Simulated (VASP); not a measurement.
# LaP (Pm-3m) in VASP: settings compared

LaP is run at these levels: PBE, r2SCAN; tasks: single point.

Everything below comes from runs of VASP 6.6.1. Logs are shortened: lines on timing, memory, paths and dates and some standing lists are left out, and cuts for length are marked.

## 1. The cell of the first run

The structure is cubic, space group Pm-3m (No. 221). Conventional cell: a = 3.637 Å, b = 3.637 Å, c = 3.637 Å, α = 90.00°, β = 90.00°, γ = 90.00°. La (site symmetry m-3m) has 8 P at 3.15 Å and 6 La at 3.64 Å within 4.1 Å. Within 4.1 Å of P (site symmetry m-3m) lie 8 La at 3.15 Å and 6 P at 3.64 Å.

## 2. Single point, PBE

Input file INCAR:

```
SYSTEM = LaP
ALGO     = Normal         ! electronic algorithm
EDIFF    = 1E-6           ! SCF threshold, eV
ENCUT    = 500            ! plane-wave cutoff, eV
GGA      = PE             ! functional
GGA_COMPAT= .False.      
ISIF     = 2              ! what is computed and relaxed
ISMEAR   = 0              ! smearing method
LASPH    = .True.         ! aspherical terms in the spheres
LCHARG   = .True.         ! write CHGCAR
LELF     = .True.         ! ELF
LMAXMIX  = 6              ! l up to which the mixer works
LREAL    = .False.        ! projectors in reciprocal space
LVHAR    = .True.       
LWAVE    = .False.        ! write WAVECAR
NBANDS   = 15             ! bands
NELM     = 200            ! most SCF steps
PREC     = Accurate       ! precision mode
SIGMA    = 0.05           ! smearing width, eV
```

Input file KPOINTS:

```
k-points
0
Gamma
  6 6 6
  0 0 0
```

Input file POSCAR:

```
LaP
1.0
    3.6371784700      0.0000000000      0.0000000000
    0.0000000000      3.6371784700      0.0000000000
    0.0000000000      0.0000000000      3.6371784700
La P
1 1
Direct
    0.0000000000      0.0000000000      0.0000000000
    0.5000000000      0.5000000000      0.5000000000
```

Potentials or basis: VASP PAW PBE potentials, release 64 (La, P).

Command:

```sh
$ cat potpaw_PBE.64/La/POTCAR potpaw_PBE.64/P/POTCAR > POTCAR
$ mpirun -np 1 vasp_std > vasp.out
```

OUTCAR:

```text
SYSTEM = LaP
   EDIFF = 1E-6
   ENCUT = 500
   GGA = PE
   ISIF = 2
   ISMEAR = 0
   LASPH = .True.
   LREAL = .False.
   NELM = 200
   PREC = Accurate

 ion  position               nearest neighbor table
   1  0.000  0.000  0.000-   2 3.15   2 3.15   2 3.15   2 3.15   2 3.15   2 3.15   2 3.15   2 3.15

   2  0.500  0.500  0.500-   1 3.15   1 3.15   1 3.15   1 3.15   1 3.15   1 3.15   1 3.15   1 3.15

  LATTYP: Found a simple cubic cell.
 ALAT       =     3.6371784700

  Lattice vectors:

 A1 = (   3.6371784700,   0.0000000000,   0.0000000000)
 A2 = (   0.0000000000,   3.6371784700,   0.0000000000)
 A3 = (   0.0000000000,   0.0000000000,   3.6371784700)

Analysis of symmetry for initial positions (statically):
=====================================================================
 Subroutine PRICEL returns:
 Original cell was already a primitive cell.

 Routine SETGRP: Setting up the symmetry group for a
 simple cubic supercell.

 Subroutine GETGRP returns: Found 48 space group operations
 (whereof 48 operations were pure point group operations)
 out of a pool of 48 trial point group operations.

The static configuration has the point symmetry O_h .

Analysis of symmetry for dynamics (positions and initial velocities):
=====================================================================
 Subroutine PRICEL returns:
 Original cell was already a primitive cell.

 Routine SETGRP: Setting up the symmetry group for a
 simple cubic supercell.

 Subroutine GETGRP returns: Found 48 space group operations
 (whereof 48 operations were pure point group operations)
 out of a pool of 48 trial point group operations.

The dynamic configuration has the point symmetry O_h .

 Subroutine INISYM returns: Found 48 space group operations
 (whereof 48 operations are pure point group operations),
 and found     1 'primitive' translations

----------------------------------------------------------------------------------------

                                     Primitive cell

  volume of cell :      48.1165

  direct lattice vectors                    reciprocal lattice vectors
     3.637178470  0.000000000  0.000000000     0.274938392  0.000000000  0.000000000
     0.000000000  3.637178470  0.000000000     0.000000000  0.274938392  0.000000000
     0.000000000  0.000000000  3.637178470     0.000000000  0.000000000  0.274938392

  length of vectors
[... 85 lines left out ...]
   POTIM  = 0.5000    time-step for ionic-motion
   TEBEG  =    0.0;   TEEND  =   0.0 temperature during run
   PSTRESS=    0.0 pullay stress
   NELECT =      16.0000    total number of electrons
   NUPDOWN=      -1.0000    fix difference up-down
   EMIN   =  10.00;   EMAX   =-10.00  energy-range for DOS
   EFERMI =   0.00;   METHOD = LEGACY
   ISMEAR =     0;   SIGMA  =   0.05  broadening in eV -4-tet -1-fermi 0-gaus
   EFERMI_NEDOS =   21; number of points for ismear=-14 and -15
   IALGO  =     38    algorithm
   IMIX   =      4    mixing-type and parameters
     AMIX     =   0.40;   BMIX     =  1.00
     AMIX_MAG =   1.60;   BMIX_MAG =  1.00
  volume/ion in A,a.u.               =      24.06       162.35
  Fermi-wavevector in a.u.,A,eV,Ry     =   1.134184  2.143297 17.502174  1.286374
  Thomas-Fermi vector in A             =   2.270888
   LORBIT       =      0    0 simple, 1 ext, 2 COOP (PROOUT), +10 PAW based schemes
   GGA     = PE    functional components
   LHFCALC =     F    Hartree Fock is set to
   AEXX    =    0.0000 exact exchange contribution
   IVDW    =     0    specifies the selected vdW correction
   LEPSILON=     F    determine dielectric tensor
   LRPA    =     F    only Hartree local field effects (RPA)
 non-spin polarized calculation
 Gauss-broadening in eV      SIGMA  =   0.05
  energy-cutoff  :      500.00
  volume of cell :       48.12
 maximum number of plane-waves:      1233
 NGX is ok and might be reduce to    28
   NGX = 13   NGY = 13   NGZ = 13

 number of electron      16.0000004 magnetization

 Free energy of the ion-electron system (eV)
  ---------------------------------------------------
  ext. energy  EPLUGINS =         0.00000000
  ---------------------------------------------------
  free energy    TOTEN  =       -12.68051798 eV

  energy without entropy =      -12.67753486  energy(sigma->0) =      -12.67902642

 E-fermi :   8.4447     XC(G=0): -10.3721

 val. band max:        8.4378606697   @ k =   0.3333   0.0000   0.0000
 cond. band min:       8.6481785124   @ k =   0.5000   0.5000   0.0000
 fundamental gap:      0.2103178427
 Fermi energy:         8.4446872775

 k-point     1 :       0.0000    0.0000    0.0000
  band No.  band energies     occupation
      1     -24.0395      2.00000
      2      -7.3493      2.00000
      3      -7.3493      2.00000
      4      -7.3493      2.00000
      5      -1.5766      2.00000
      6       7.7359      2.00000
      7       7.7359      2.00000
      8       8.7032      0.00000
      9       8.7032      0.00000
     10       8.7032      0.00000
     11      10.8554      0.00000
     12      10.8554      0.00000
     13      10.8554      0.00000
     14      11.1597      0.00000
[... 329 lines left out ...]
      2      -8.0331      2.00000
      3      -8.0331      2.00000
      4      -8.0331      2.00000
      5       0.4581      2.00000
      6       4.5858      2.00000
      7       4.5858      2.00000
      8       4.5858      2.00000
      9      10.8815      0.00000
     10      10.8815      0.00000
     11      10.8815      0.00000
     12      11.2013      0.00000
     13      11.2013      0.00000
     14      11.2013      0.00000
     15      11.2957      0.00000

------------------------ aborting loop because EDIFF is reached ----------------------------------------

  FORCE on cell =-STRESS in cart. coord.  units (eV):
  Direction    XX          YY          ZZ          XY          YZ          ZX
  --------------------------------------------------------------------------------------
  -------------------------------------------------------------------------------------
  Total        0.0441728      0.0441728      0.0441728     -0.0000000     -0.0000000      0.0000000
  in kB        1.4708606      1.4708606      1.4708606     -0.0000000     -0.0000000      0.0000000
  external PRESSURE =       1.4708606 kB  Pullay stress =       0.0000000 kB

 VOLUME and BASIS-vectors are now :
 -----------------------------------------------------------------------------
  energy-cutoff  :      500.00
  volume of cell :       48.12
      direct lattice vectors                 reciprocal lattice vectors
     3.637178470  0.000000000  0.000000000     0.274938392  0.000000000  0.000000000
     0.000000000  3.637178470  0.000000000     0.000000000  0.274938392  0.000000000
     0.000000000  0.000000000  3.637178470     0.000000000  0.000000000  0.274938392

 POSITION                                       TOTAL-FORCE (eV/Angst)
 -----------------------------------------------------------------------------------
      0.00000      0.00000      0.00000         0.000000      0.000000      0.000000
      1.81859      1.81859      1.81859         0.000000      0.000000      0.000000
 -----------------------------------------------------------------------------------
    total drift:                               -0.000000      0.000000      0.000000

  FREE ENERGIE OF THE ION-ELECTRON SYSTEM (eV)
  ---------------------------------------------------
  free  energy   TOTEN  =       -12.6805179813 eV

  energy  without entropy=      -12.6775348586  energy(sigma->0) =      -12.67902642
```

stdout:

```text
POSCAR found type information on POSCAR LaP
 POSCAR found :  2 types and       2 ions
 scaLAPACK will be used
 LDA part: xc-table for (Slater+PW92), standard interpolation
 POSCAR, INCAR and KPOINTS ok, starting setup
 FFT: planning ... GRIDC
 FFT: planning ... GRID_SOFT
 FFT: planning ... GRID
 WAVECAR not read
 entering main loop
```

Wall time 14 s (1 thread of Intel Xeon 8481C, shared host); peak memory 0.17 GiB.

What came out:

- Free energy: -12.6805 eV
- Pressure: 0.1 GPa
- Band gap on the k mesh: zero (bands 8 and 9 overlap by 0.27 eV)

Caveat: semilocal functionals underestimate gaps, and a narrow one can read as zero; spin-orbit coupling is left out, which moves the levels of the heavy elements.

## 3. Single point, r2SCAN

This run uses another cell than the first one, of 24.15 Å³/atom.

Input file POSCAR:

```
LaP
1.0
    3.6420215895      0.0000000000      0.0000000000
    0.0000000000      3.6420215895      0.0000000000
    0.0000000000      0.0000000000      3.6420215895
La P
1 1
Direct
    0.0000000000      0.0000000000      0.0000000000
    0.5000000000      0.5000000000      0.5000000000
```

Input file INCAR.step1:

```
  PREC = Accurate
  ENCUT = 550
  ISMEAR = 0
  SIGMA = 0.05
  LREAL = False
  LASPH = True
  NELM = 200
  NBANDS = 15
  GGA = PE
  ALGO = Normal
  EDIFF = 1E-5
  LWAVE = True
  LCHARG = False
  GGA_COMPAT = False
  LMAXMIX = 6
```

Input file INCAR.step2:

```
  PREC = Accurate
  ENCUT = 550
  EDIFF = 1E-6
  ISMEAR = 0
  SIGMA = 0.05
  LREAL = False
  LASPH = True
  NELM = 200
  ALGO = Normal
  ISIF = 2
  LWAVE = False
  LCHARG = False
  METAGGA = R2SCAN
  LMIXTAU = True
  NBANDS = 15
  ISTART = 1
  GGA_COMPAT = False
  LMAXMIX = 6
```

Input file KPOINTS:

```
Automatic mesh
0
Gamma
  10 10 10
```

Potentials or basis: VASP PAW PBE potentials, release 64 (La, P).

Command:

```sh
$ cat potpaw_PBE.64/La/POTCAR potpaw_PBE.64/P/POTCAR > POTCAR
$ cp INCAR.step1 INCAR
$ mpirun -np 1 vasp_std > vasp.out
$ cp INCAR.step2 INCAR
$ mpirun -np 1 vasp_std > vasp.out
```

Run time: 6.6 min. Hardware: 1 thread of Intel Xeon 8481C, shared host; peak memory 0.21 GiB.

It converged, with:

```yaml
Free_energy: -41.5345 eV
Pressure: 0.3 GPa
Band_gap_on_the_k_mesh: zero (bands 8 and 9 overlap by 0.53 eV)
```

Levels at points of the mesh, in eV from the Fermi level:
| k point | band 5 | band 6 | band 7 | band 8 | band 9 | band 10 | band 11 | band 12 |
| --- | --- | --- | --- | --- | --- | --- | --- | --- |
| (0.00, 0.00, 0.00) | -10.61 | -0.63 | -0.63 | 0.12 | 0.12 | 0.12 | 2.63 | 2.63 |
| (0.50, 0.00, 0.00) | -8.93 | -4.21 | -1.01 | -1.01 | 0.50 | 1.93 | 2.46 | 2.59 |
| (0.50, 0.50, 0.00) | -9.63 | -1.97 | -1.97 | 0.25 | 0.36 | 2.44 | 2.44 | 2.55 |
| (0.50, 0.50, 0.50) | -8.49 | -4.16 | -4.16 | -4.16 | 2.64 | 2.64 | 2.64 | 2.98 |

Caveat: the PAW data sets were made with another functional, which shifts forces and pressure a little; spin-orbit coupling is left out, which moves the levels of the heavy elements.

The gap in the log of VASP goes by the Fermi energy; the results here count the filled bands.